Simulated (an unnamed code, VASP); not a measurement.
## ZrGeTe3 in two plane-wave programs

Wanted: the spread between two codes on one cell, functional and k mesh. The cell is generated by rule, not measured, and may not be a known phase. The cell is taken from a series of runs on this material, whose earlier steps may have relaxed, scaled, displaced or heated it; both programs get it as it stands.

Calculated with the unnamed code; plane waves, with VASP 6.6.1 beside it; PBEsol.

## Step 1: The structure

The structure is cubic, space group Pm-3m (No. 221). The conventional cell has a = 5.491 Å, b = 5.491 Å, c = 5.491 Å, α = 90.00°, β = 90.00°, γ = 90.00°. Nearest to Zr lie 6 Te at 2.75 Å. Nearest to Ge lie 12 Te at 3.88 Å. Nearest to Te lie 2 Zr at 2.75 Å. Farther neighbours and most contacts between anions are not listed.

Coordinates:

```cif
data_structure
_symmetry_space_group_name_H-M 'Pm-3m'
_symmetry_Int_Tables_number 221
_cell_length_a 5.4911
_cell_length_b 5.4911
_cell_length_c 5.4911
_cell_angle_alpha 90.000
_cell_angle_beta 90.000
_cell_angle_gamma 90.000
_cell_volume 165.57
loop_
_atom_site_label
_atom_site_type_symbol
_atom_site_symmetry_multiplicity
_atom_site_Wyckoff_symbol
_atom_site_fract_x
_atom_site_fract_y
_atom_site_fract_z
_atom_site_occupancy
Zr1 Zr 1 a 0.00000 0.00000 0.00000 1
Ge1 Ge 1 b 0.50000 0.50000 0.50000 1
Te1 Te 3 d 0.50000 0.00000 0.00000 1
```

## Step 2: VASP: relaxation of cell and atoms, PBEsol, pair 1

The relaxed volume is the usual yardstick between codes: in a stiff, nearly cubic crystal its relative difference is about their pressure difference at one cell divided by the bulk modulus.

Lines of VASP's logs that name or quote its potential files are left out.

The input, INCAR:

```
SYSTEM = ZrGeTe3
PREC = Accurate
ENCUT = 500
EDIFF = 1E-07
NELM = 120
ISMEAR = 0
SIGMA = 0.1
LREAL = .FALSE.
ALGO = Normal
GGA = PS
NBANDS = 28
LASPH = .TRUE.
LORBIT = 11
LWAVE = .FALSE.
LCHARG = .FALSE.
ISIF = 3
IBRION = 2
NSW = 80
EDIFFG = -0.005
GGA_COMPAT = .FALSE.
NELMIN = 4
KPAR = 2
```

The input, POSCAR:

```
ZrGeTe3
1.0
    5.4911310000      0.0000000000      0.0000000000
    0.0000000000      5.4911310000      0.0000000000
    0.0000000000      0.0000000000      5.4911310000
Zr Ge Te
1 1 3
Direct
    0.0000000000      0.0000000000      0.0000000000
    0.5000000911      0.5000000911      0.5000000911
    0.5000000911      0.0000000000      0.0000000000
    0.0000000000      0.0000000000      0.5000000911
    0.0000000000      0.5000000911      0.0000000000
```

The input, KPOINTS:

```
Automatic mesh
0
Gamma
6 6 6
0 0 0
```

Potentials, in the order of the species: Zr_sv, Ge_d and Te (PBE family, release 64).

The run is started by

```
$ mpirun -np 2 vasp_std
```

Numbers of over 12 decimals in the logs are rounded to 6 here.

The log of the run:

```text
[banner, memory and clock lines left out]
running    2 mpi-ranks, on    1 nodes
 distrk:  each k-point on    1 cores,    2 groups
 distr:  one band on    1 cores,    1 groups

 POSCAR found type information on POSCAR ZrGeTe
 POSCAR found :  3 types and       5 ions
|                                                                             |
|               ----> ADVICE to this user running VASP <----                  |
|                                                                             |
|     You enforced a specific xc type in the INCAR file but a different       |
|     [... a line on the potential file left out ...]
|     I HOPE YOU KNOW WHAT YOU ARE DOING!                                     |
|                                                                             |

 LDA part: xc-table for (Slater+PW92), standard interpolation
 POSCAR, INCAR and KPOINTS ok, starting setup
 FFT: planning ... GRIDC
 FFT: planning ... GRID_SOFT
 FFT: planning ... GRID
 WAVECAR not read
 entering main loop
       N       E                     dE             d eps       ncg     rms          rms(c)
DAV:   1     0.363800899501E+03    0.36380E+03   -0.19458E+04  1368   0.197E+03
DAV:   2     0.199671398937E+02   -0.34383E+03   -0.33596E+03  1284   0.543E+02
DAV:   3    -0.222411917054E+02   -0.42208E+02   -0.41067E+02  1396   0.130E+02
DAV:   4    -0.255107315049E+02   -0.32695E+01   -0.32432E+01  1820   0.339E+01
DAV:   5    -0.256093476445E+02   -0.98616E-01   -0.98355E-01  1584   0.475E+00    0.156E+01
DAV:   6    -0.238827084211E+02    0.17266E+01   -0.64422E+00  1196   0.105E+01    0.697E+00
DAV:   7    -0.237982829651E+02    0.84425E-01   -0.60764E-01  1732   0.395E+00    0.388E+00
DAV:   8    -0.237668318559E+02    0.31451E-01   -0.20252E-01  1292   0.190E+00    0.845E-01
DAV:   9    -0.237606208099E+02    0.62110E-02   -0.55108E-02  1660   0.915E-01    0.476E-01
DAV:  10    -0.237592738574E+02    0.13470E-02   -0.45783E-03  1296   0.347E-01    0.273E-01
DAV:  11    -0.237594738911E+02   -0.20003E-03   -0.96672E-03  1372   0.442E-01    0.150E-01
DAV:  12    -0.237585713279E+02    0.90256E-03   -0.23535E-03  1240   0.200E-01    0.287E-02
DAV:  13    -0.237585672313E+02    0.40966E-05   -0.11969E-04  1324   0.637E-02    0.178E-02
DAV:  14    -0.237585693234E+02   -0.20921E-05   -0.19520E-05  1620   0.173E-02    0.858E-03
DAV:  15    -0.237585672524E+02    0.20709E-05   -0.63237E-06  1288   0.803E-03    0.303E-03
DAV:  16    -0.237585671044E+02    0.14806E-06   -0.34619E-07  1140   0.336E-03    0.837E-04
DAV:  17    -0.237585670448E+02    0.59618E-07   -0.60825E-08   716   0.151E-03
   1 F= -.23758567E+02 E0= -.23741905E+02  d E =-.237586E+02
 curvature:   0.00 expect dE= 0.000E+00 dE for cont linesearch  0.000E+00
 trial: gam= 0.00000 g(F)=  0.000E+00 g(S)=  0.563E-03 ort = 0.000E+00 (trialstep = 0.100E+01)
 search vector abs. value=  0.563E-03
 bond charge predicted
       N       E                     dE             d eps       ncg     rms          rms(c)
DAV:   1    -0.237635676844E+02   -0.50006E-02   -0.10839E-01  1176   0.302E+00    0.542E-01
DAV:   2    -0.237602709189E+02    0.32968E-02   -0.11652E-02  1276   0.830E-01    0.215E-01
DAV:   3    -0.237592217977E+02    0.10491E-02   -0.27569E-03  1368   0.299E-01    0.135E-01
DAV:   4    -0.237587239620E+02    0.49784E-03   -0.14290E-03  1588   0.217E-01    0.634E-02
DAV:   5    -0.237587154713E+02    0.84907E-05   -0.15690E-04  1732   0.538E-02    0.525E-02
DAV:   6    -0.237587100873E+02    0.53840E-05   -0.17520E-05  1540   0.275E-02    0.317E-02
DAV:   7    -0.237587042796E+02    0.58077E-05   -0.22268E-05  1688   0.220E-02    0.466E-03
DAV:   8    -0.237587045582E+02   -0.27865E-06   -0.10342E-06  1496   0.606E-03    0.339E-03
DAV:   9    -0.237587045762E+02   -0.17983E-07   -0.61221E-08   760   0.185E-03
   2 F= -.23758705E+02 E0= -.23741964E+02  d E =-.137531E-03
 trial-energy change:   -0.000138  1 .order   -0.000122   -0.000563    0.000320
 step:   0.6619(harm=  0.6379)  dis= 0.00000  next Energy=   -23.758758 (dE=-0.191E-03)
 bond charge predicted
       N       E                     dE             d eps       ncg     rms          rms(c)
DAV:   1    -0.237593061549E+02   -0.60160E-03   -0.12341E-02  1176   0.101E+00    0.183E-01
DAV:   2    -0.237589260824E+02    0.38007E-03   -0.13244E-03  1264   0.281E-01    0.724E-02
DAV:   3    -0.237588056255E+02    0.12046E-03   -0.31202E-04  1408   0.101E-01    0.452E-02
DAV:   4    -0.237587508477E+02    0.54778E-04   -0.15981E-04  1588   0.724E-02    0.215E-02
DAV:   5    -0.237587512808E+02   -0.43305E-06   -0.17614E-05  1692   0.180E-02    0.177E-02
DAV:   6    -0.237587515682E+02   -0.28742E-06   -0.20889E-06  1604   0.950E-03    0.106E-02
DAV:   7    -0.237587527431E+02   -0.11749E-05   -0.24545E-06  1692   0.730E-03    0.152E-03
DAV:   8    -0.237587526464E+02    0.96684E-07   -0.10453E-07   848   0.200E-03
   3 F= -.23758753E+02 E0= -.23742038E+02  d E =-.185602E-03
 curvature:  -0.32 expect dE=-0.226E-07 dE for cont linesearch -0.226E-07
 trial: gam=-0.01111 g(F)=  0.152E-47 g(S)=  0.711E-07 ort = 0.633E-05 (trialstep = 0.932E+00)
 search vector abs. value=  0.109E-09
 reached required accuracy - stopping structural energy minimisation
```

Parts of OUTCAR (step 2):

```text
ion  position               nearest neighbor table
   1  0.000  0.000  0.000-   3 2.75   4 2.75   5 2.75   3 2.75   5 2.75   4 2.75
   2  0.500  0.500  0.500-
   3  0.500  0.000  0.000-   1 2.75   1 2.75
   4  0.000  0.000  0.500-   1 2.75   1 2.75
   5  0.000  0.500  0.000-   1 2.75   1 2.75

  LATTYP: Found a simple cubic cell.
 ALAT       =     5.4911310000

 Subroutine GETGRP returns: Found 48 space group operations
 (whereof 48 operations were pure point group operations)

The static configuration has the point symmetry O_h .

 Found     20 irreducible k-points:

   k-points           NKPTS =     20   k-points in BZ     NKDIM =     20   number of bands    NBANDS=     28

   dimension x,y,z NGX =    40 NGY =   40 NGZ =   40
   dimension x,y,z NGXF=    80 NGYF=   80 NGZF=   80

   ENCUT  =  500.0 eV  36.75 Ry    6.06 a.u.  10.01 10.01 10.01*2*pi/ulx,y,z

   NELECT =      44.0000    total number of electrons

 k-points in reciprocal lattice and weights: Automatic mesh
   0.00000000  0.00000000  0.00000000       0.005
   0.16666667  0.00000000  0.00000000       0.028
   0.33333333  0.00000000  0.00000000       0.028
   0.50000000  0.00000000  0.00000000       0.014
   0.16666667  0.16666667  0.00000000       0.056
   0.33333333  0.16666667  0.00000000       0.111
   0.50000000  0.16666667  0.00000000       0.056
   0.33333333  0.33333333  0.00000000       0.056
   0.50000000  0.33333333  0.00000000       0.056
[...]
0.50000000  0.50000000  0.33333333       0.028
   0.50000000  0.50000000  0.50000000       0.005

 average (electrostatic) potential at core
       1 -79.0844       2 -75.5315       3 -89.0916       4 -89.0916       5 -89.0916

 E-fermi :   4.8746

 k-point     1 :       0.0000    0.0000    0.0000
  band No.  band energies     occupation
    ...
     21       4.2668      2.00000
     22       4.2668      2.00000
     23       4.8227      1.53704
     24       4.8227      1.53704
     25       4.8227      1.53704
     26       6.5418      0.00000
     27       6.5418      0.00000
     28       6.5418      0.00000

 k-point     2 :       0.1667    0.0000    0.0000
  band No.  band energies     occupation
    ...
     19       3.6734      2.00000
     20       3.7469      2.00000
     21       4.2241      2.00000
     22       4.2241      2.00000
     23       4.8357      1.41769
     24       5.4624      0.00000
     25       5.4624      0.00000
     26       5.8847      0.00000
     27       6.4396      0.00000
     28       6.4396      0.00000

 k-point     3 :       0.3333    0.0000    0.0000
  band No.  band energies     occupation
    ...
     19       3.2126      2.00000
     20       3.4761      2.00000
     21       4.3788      2.00000
     22       4.3788      2.00000
     23       4.8623      1.13845
     24       5.0557      0.01044
     25       5.5759      0.00000
     26       5.5759      0.00000
     27       6.8500      0.00000
     28       6.8500      0.00000

  Total        0.0015673      0.0015673      0.0015673      0.0000000     -0.0000000      0.0000000
  in kB        0.0151259      0.0151259      0.0151259      0.0000000     -0.0000000      0.0000000
  external PRESSURE =       0.0151259 kB  Pullay stress =       0.0000000 kB

  energy-cutoff  :      500.00
  volume of cell :      166.01
      direct lattice vectors                 reciprocal lattice vectors
     5.496022641  0.000000000  0.000000000     0.181949760 -0.000000000 -0.000000000
     0.000000000  5.496022641  0.000000000    -0.000000000  0.181949760 -0.000000000
     0.000000000  0.000000000  5.496022641     0.000000000 -0.000000000  0.181949760

 POSITION                                       TOTAL-FORCE (eV/Angst)
 -----------------------------------------------------------------------------------
      0.00000      0.00000      0.00000         0.000000      0.000000      0.000000
      2.74801      2.74801      2.74801        -0.000000     -0.000000      0.000000
      2.74801      0.00000      0.00000         0.000000      0.000000      0.000000
      0.00000      0.00000      2.74801         0.000000     -0.000000      0.000000
      0.00000      2.74801      0.00000        -0.000000      0.000000      0.000000
 -----------------------------------------------------------------------------------
    total drift:                               -0.000379     -0.000379     -0.000379

  FREE ENERGIE OF THE ION-ELECTRON SYSTEM (eV)
  ---------------------------------------------------
  free  energy   TOTEN  =       -23.7587526464 eV

  energy  without entropy=      -23.7253233409  energy(sigma->0) =      -23.74203799

 reached required accuracy - stopping structural energy minimisation

 total charge
# of ion       s       p       d       tot
------------------------------------------
    1        2.177   6.002   1.670   9.849
    2        1.347   0.556   9.968  11.871
    3        1.383   2.005   0.026   3.415
    4        1.383   2.005   0.026   3.415
    5        1.383   2.005   0.026   3.415
--------------------------------------------------
tot          7.674  12.573  11.716  31.964

[... 3 further parts left out ...]
```

CONTCAR:

```
ZrGeTe3
   1.00000000000000
     5.4960226405246617    0.0000000000000000    0.0000000000000000
     0.0000000000000000    5.4960226405246617    0.0000000000000000
     0.0000000000000000    0.0000000000000000    5.4960226405246617
  Zr              Ge              Te
     1     1     3
Direct
     0.0000000000000000    0.0000000000000000    0.0000000000000000
     0.5000000910999987    0.5000000910999987    0.5000000910999987
     0.5000000910999987    0.0000000000000000    0.0000000000000000
     0.0000000000000000    0.0000000000000000    0.5000000910999987
     0.0000000000000000    0.5000000910999987    0.0000000000000000
```

The run keeps the 48 symmetry operations of its start, so it cannot find a distortion of lower symmetry.

(Continued in part 2 of 3.)

[Lines on the potential files, build, host, timing and source positions are cut from VASP's logs without a mark.]

[Logs are printed without paths, hosts, clocks, repeated set-up lines and the standing remarks that a program may print on its own settings, such as how far it seeks lower states.]

[Hosts, paths, dates, database ids (printed as entryN), source tags and the programs' standing remarks are cut or masked in the printed files.]

[VASP runs that did not converge can be left out without a line of their own.]
